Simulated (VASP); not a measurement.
Computed with PBEsol GGA, VASP's PBE PAW potentials (set 64) (plane waves; VASP).

A VASP calculation is set up with these files.

INCAR:
```
# general
SYSTEM  = CaB6
PREC    = Accurate
ENCUT   = 620   # plane-wave cut-off (eV)
LREAL   = F   # projection in real space or not
LASPH   = T

# electronic loop
EDIFF   = 1E-6   # SCF stop (eV)
NELM    = 100   # most electronic steps
ALGO    = Normal   # blocked Davidson

# smearing
ISMEAR  = 0   # Gaussian
SIGMA   = 0.05   # width (eV)

# functional
GGA     = PS   # PBEsol

# ions
IBRION  = 2   # conjugate gradients
NSW     = 40   # most ionic steps
ISIF    = 3   # ions, shape and volume
EDIFFG  = -0.02   # ionic stop
PSTRESS = 100   # kbar

# output
LWAVE   = F
LCHARG  = F
```

KPOINTS:
```
Automatic mesh
0
G
  6 6 6
```

### POSCAR
```
CaB6
1.0
  4.0490892461   0.0000000000   0.0000000000
  0.0000000000   4.0490892461   0.0000000000
  0.0000000000   0.0000000000   4.0490892461
Ca B
1 6
direct
  0.0000000000   0.0000000000   0.0000000000
  0.7995337588   0.5000000000   0.5000000000
  0.5000000000   0.2004662412   0.5000000000
  0.5000000000   0.7995337588   0.5000000000
  0.2004662412   0.5000000000   0.5000000000
  0.5000000000   0.5000000000   0.7995337588
  0.5000000000   0.5000000000   0.2004662412
```

POTCAR, in this order: Ca_sv B (PBE.64 set). Program: vasp_std.

The resulting files:

OUTCAR:
```
 ion  position               nearest neighbor table
   1  0.000  0.000  0.000-
   2  0.800  0.500  0.500-   5 1.62   4 1.72   3 1.72   6 1.72   7 1.72
   3  0.500  0.200  0.500-   4 1.62   2 1.72   5 1.72   6 1.72   7 1.72
   4  0.500  0.800  0.500-   3 1.62   2 1.72   5 1.72   6 1.72   7 1.72
   5  0.200  0.500  0.500-   2 1.62   3 1.72   4 1.72   6 1.72   7 1.72
   6  0.500  0.500  0.800-   7 1.62   3 1.72   4 1.72   5 1.72   2 1.72
   7  0.500  0.500  0.200-   6 1.62   3 1.72   4 1.72   5 1.72   2 1.72
  LATTYP: Found a simple cubic cell.
 ALAT       =     4.0490892461
 Subroutine PRICEL returns:
 Original cell was already a primitive cell.
 Subroutine GETGRP returns: Found 48 space group operations
The static configuration has the point symmetry O_h .
The dynamic configuration has the point symmetry O_h .
 Subroutine INISYM returns: Found 48 space group operations
 Subroutine IBZKPT returns following result:
 Found     20 irreducible k-points:

 Following reciprocal coordinates:
            Coordinates               Weight
  0.000000  0.000000  0.000000      1.000000
  0.166667  0.000000  0.000000      6.000000
  0.333333  0.000000  0.000000      6.000000
  0.500000  0.000000  0.000000      3.000000
  0.166667  0.166667  0.000000     12.000000
  0.333333  0.166667  0.000000     24.000000
  0.500000  0.166667  0.000000     12.000000
  0.333333  0.333333  0.000000     12.000000
  0.500000  0.333333  0.000000     12.000000
  0.500000  0.500000  0.000000      3.000000
  0.166667  0.166667  0.166667      8.000000
  0.333333  0.166667  0.166667     24.000000
  0.500000  0.166667  0.166667     12.000000
  0.333333  0.333333  0.166667     24.000000
  0.500000  0.333333  0.166667     24.000000
  0.500000  0.500000  0.166667      6.000000
  0.333333  0.333333  0.333333      8.000000
  0.500000  0.333333  0.333333     12.000000
  0.500000  0.500000  0.333333      6.000000
  0.500000  0.500000  0.500000      1.000000
   k-points           NKPTS =     20   k-points in BZ     NKDIM =     20   number of bands    NBANDS=     18
   number of dos      NEDOS =    301   number of ions     NIONS =      7
   total plane-waves  NPLWV =  46656
   dimension x,y,z NGX =    36 NGY =   36 NGZ =   36
   dimension x,y,z NGXF=    72 NGYF=   72 NGZF=   72
   ions per type =               1   6
   PREC   = accura    normal or accurate (medium, high low for compatibility)
   ISTART =      0    job   : 0-new  1-cont  2-samecut
   ICHARG =      2    charge: 1-file 2-atom 10-const
   ISPIN  =      1    spin polarized calculation?
   LNONCOLLINEAR =      F non collinear calculations
   LSORBIT =      F    spin-orbit coupling
   INIWAV =      1    electr: 0-lowe 1-rand  2-diag
   ENCUT  =  620.0 eV  45.57 Ry    6.75 a.u.   8.22  8.22  8.22*2*pi/ulx,y,z
   NELM   =    100;   NELMIN=  2; NELMDL= -5     # of ELM steps
   EDIFF  = 0.1E-05   stopping-criterion for ELM
   LREAL  =      F    real-space projection
   NLSPLINE    = F    spline interpolate recip. space projectors
   LMAXMIX     =    2 max onsite mixed and CHGCAR
   VOSKOWN=      0    Vosko Wilk Nusair interpolation
   EDIFFG = -.2E-01   stopping-criterion for IOM
   NSW    =     40    number of steps for IOM
   NBLOCK =      1;   KBLOCK =     40    inner block; outer block
   IBRION =      2    ionic relax: 0-MD 1-quasi-New 2-CG
   NFREE  =      1    steps in history (QN), initial steepest desc. (CG)
   ISIF   =      3    stress and relaxation
   ISYM   =      2    0-nonsym 1-usesym 2-fastsym
   TEIN   =    0.0    initial temperature
   TEBEG  =    0.0;   TEEND  =   0.0 temperature during run
   SMASS  =  -3.00    Nose mass-parameter (am)
   PSTRESS=  100.0 pullay stress
   NELECT =      28.0000    total number of electrons
   EFERMI =   0.00;   METHOD = LEGACY
   ISMEAR =     0;   SIGMA  =   0.05  broadening in eV -4-tet -1-fermi 0-gaus
...
```

### OSZICAR
```
       N       E                     dE             d eps       ncg     rms          rms(c)
DAV:   1     0.182841996607E+03    0.18284E+03   -0.15440E+04   720   0.170E+03
DAV:   2    -0.438584474397E+02   -0.22670E+03   -0.22147E+03   950   0.357E+02
DAV:   3    -0.522516975154E+02   -0.83933E+01   -0.83134E+01   992   0.683E+01
DAV:   4    -0.525227677702E+02   -0.27107E+00   -0.27086E+00  1210   0.964E+00
DAV:   5    -0.525252485671E+02   -0.24808E-02   -0.24791E-02   998   0.889E-01    0.107E+01
DAV:   6    -0.478063176316E+02    0.47189E+01   -0.81360E+00   928   0.171E+01    0.544E+00
DAV:   7    -0.470040164223E+02    0.80230E+00   -0.53376E+00   954   0.113E+01    0.157E+00
DAV:   8    -0.470232266341E+02   -0.19210E-01   -0.92863E-01  1010   0.619E+00    0.838E-01
DAV:   9    -0.469913231026E+02    0.31904E-01   -0.12633E-01   992   0.200E+00    0.186E-01
DAV:  10    -0.469917913707E+02   -0.46827E-03   -0.24167E-02  1148   0.803E-01    0.135E-01
DAV:  11    -0.469916080288E+02    0.18334E-03   -0.16714E-03   980   0.286E-01    0.620E-02
DAV:  12    -0.469915553967E+02    0.52632E-04   -0.22983E-04   998   0.102E-01    0.225E-02
DAV:  13    -0.469915490183E+02    0.63783E-05   -0.99870E-05   970   0.611E-02    0.536E-03
DAV:  14    -0.469915489670E+02    0.51338E-07   -0.62149E-06   894   0.182E-02
   1 F= -.42848105E+02 E0= -.42847991E+02  d E =-.428481E+02
```

OUTCAR:
```
------------------------ aborting loop because EDIFF is reached ----------------------------------------
  FORCE on cell =-STRESS in cart. coord.  units (eV):
  Direction    XX          YY          ZZ          XY          YZ          ZX
  --------------------------------------------------------------------------------------
  Total        4.1432950      4.1432950      4.1432950     -0.0000000      0.0000000     -0.0000000
  in kB       99.9964055     99.9964055     99.9964055     -0.0000000      0.0000000     -0.0000000
  external PRESSURE =      -0.0035945 kB  Pullay stress =     100.0000000 kB
  volume of cell :       66.39
      direct lattice vectors                 reciprocal lattice vectors
     4.049089246  0.000000000  0.000000000     0.246969118  0.000000000  0.000000000
     0.000000000  4.049089246  0.000000000     0.000000000  0.246969118  0.000000000
     0.000000000  0.000000000  4.049089246     0.000000000  0.000000000  0.246969118
 POSITION                                       TOTAL-FORCE (eV/Angst)
 -----------------------------------------------------------------------------------
      0.00000      0.00000      0.00000         0.000000      0.000000      0.000000
      3.23738      2.02454      2.02454        -0.000523      0.000000     -0.000000
      2.02454      0.81171      2.02454        -0.000000      0.000523     -0.000000
      2.02454      3.23738      2.02454         0.000000     -0.000523      0.000000
      0.81171      2.02454      2.02454         0.000523     -0.000000      0.000000
      2.02454      2.02454      3.23738         0.000000      0.000000     -0.000523
      2.02454      2.02454      0.81171        -0.000000     -0.000000      0.000523
 -----------------------------------------------------------------------------------
    total drift:                                0.000000      0.000000      0.000000
  FREE ENERGIE OF THE ION-ELECTRON SYSTEM (eV)
  ---------------------------------------------------
  free  energy   TOTEN  =       -46.9915489670 eV

  energy  without entropy=      -46.9913213062  energy(sigma->0) =      -46.99143514
  enthalpy is  TOTEN    =       -42.8481050478 eV   P V=        4.1434439192

 reached required accuracy - stopping structural energy minimisation
```
(Selected blocks of OUTCAR.)

**OUTCAR**
```
 val. band max:        5.0490080114   @ k =   0.3333   0.0000   0.0000

 cond. band min:       5.1751647922   @ k =   0.5000   0.0000   0.0000


 Fermi energy:         5.1175135391

 k-point     1 :       0.0000    0.0000    0.0000
  band No.  band energies     occupation
      1     -35.5872      2.00000
      2     -16.6740      2.00000
      3     -16.6740      2.00000
      4     -16.6740      2.00000
      5      -9.8033      2.00000
      6      -2.1830      2.00000
      7      -1.6996      2.00000
      8      -1.6996      2.00000
      9      -1.6996      2.00000
     10      -0.3529      2.00000
     11      -0.3529      2.00000
     12       4.7335      2.00000
     13       4.7335      2.00000
     14       4.7335      2.00000
     15       7.8963      0.00000
     16       7.8963      0.00000
     17       7.8963      0.00000
     18       8.5425      0.00000

 k-point     2 :       0.1667    0.0000    0.0000
  band No.  band energies     occupation
      1     -35.5863      2.00000
      2     -16.6962      2.00000
      3     -16.6715      2.00000
      4     -16.6715      2.00000
      5      -9.7058      2.00000
      6      -3.2002      2.00000
      7      -1.6097      2.00000
      8      -1.6097      2.00000
      9      -1.5279      2.00000
     10      -0.2516      2.00000
     11       0.7995      2.00000
     12       3.9910      2.00000
     13       3.9910      2.00000
     14       4.8303      2.00000
     15       6.4856      0.00000
     16       8.6313      0.00000
     17       8.6313      0.00000
     18       8.7550      0.00000

 k-point     3 :       0.3333    0.0000    0.0000
  band No.  band energies     occupation
      1     -35.5845      2.00000
      2     -16.7398      2.00000
      3     -16.6664      2.00000
      4     -16.6664      2.00000
      5      -9.4894      2.00000
      6      -4.2857      2.00000
      7      -1.4021      2.00000
      8      -1.4021      2.00000
      9      -1.3730      2.00000
...
```

The compound is CaB6 in the cab6 structure. It was relaxed first under an external pressure of 10 GPa. The band edges are those on the 6 × 6 × 6 mesh only. The valence and conduction bands come close near X and may cross between mesh points, so the small gap between these edges doesn't show that the compound is a semiconductor at this level.
